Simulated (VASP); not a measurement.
Set up this calculation in VASP 6.6.1, as the native input.

```
Task                   : single point
Functional             : PBE
Potentials or basis    : VASP PAW PBE potentials, release 64 (Zr_sv, S, N)
Cutoff                 : 520 eV
k mesh                 : 2 × 2 × 1
Occupations            : fermi-dirac, width 0.05 eV
Spin                   : no spin polarisation
Dipole correction      : no
Further INCAR settings : ALGO = Fast; EDIFF = 1e-07; NBANDS = 66
```

The structure of Zr2S4N lies in POSCAR:

```
Zr2S4N
1.0
    7.3600000000      0.0000000000      0.0000000000
   -3.6800000000      6.3739470000      0.0000000000
    0.0000000000      0.0000000000     13.9000000000
Zr S N
4 8 2
Direct
   -0.0063410695     -0.0272201824      0.1517625899
    0.0174078163      0.5107667196      0.1631151079
    0.5072470892      0.0127550480      0.1603525180
    0.5159071555      0.5027653980      0.1601151079
    0.3379993718      0.1745857002      0.2594460432
    0.1800214475      0.3433037645      0.0603525180
    0.3477260225      0.6886313928      0.2653812950
    0.1557101041      0.8360125994      0.0431007194
    0.8399986351      0.1700516179      0.2521223022
    0.6644079217      0.3375930173      0.0512446043
    0.8458852242      0.6737269701      0.2716906475
    0.6654394617      0.8403897930      0.0545395683
    0.6078494725      0.7694761190      0.5446187050
    0.7624342518      0.8520152427      0.5032446043
```

The cell was built by a generator and needn't be a form met in nature.

One way to write it, as run:

INCAR

```
SYSTEM = Zr2S4N
PREC = Accurate
ENCUT = 520
EDIFF = 1E-7
ISMEAR = -1
SIGMA = 0.05
LREAL = .FALSE.
LASPH = .TRUE.
NELM = 100
ALGO = Fast
ISIF = 2
LWAVE = .FALSE.
LCHARG = .TRUE.
GGA = PE
LELF = .TRUE.
LVHAR = .TRUE.
NBANDS = 66
```

KPOINTS

```
Automatic mesh
0
G
  2 2 1
  0 0 0
```

Potentials or basis: VASP PAW PBE potentials, release 64 (Zr_sv, S, N).

Run with:

```sh
$ cat potpaw_PBE.64/Zr_sv/POTCAR potpaw_PBE.64/S/POTCAR potpaw_PBE.64/N/POTCAR > POTCAR
$ mpirun -np 1 vasp_std > vasp.out
```

Results of the run:

| Quantity | Value |
| --- | --- |
| Largest force | 3.831 eV/Å |
| Band gap on the k mesh | 1.24 eV, direct |

Caveat: the k mesh is coarse (spacing up to 0.49 Å⁻¹), so the values aren't converged; the standard files for N, O and F lose accuracy on very short bonds.

It took 14 min on 1 thread of Intel(R) Xeon(R) Platinum 8259CL CPU @ 2.50GHz (Skylake/Cascade Lake), with other jobs on the host, peak memory 0.76 GiB.
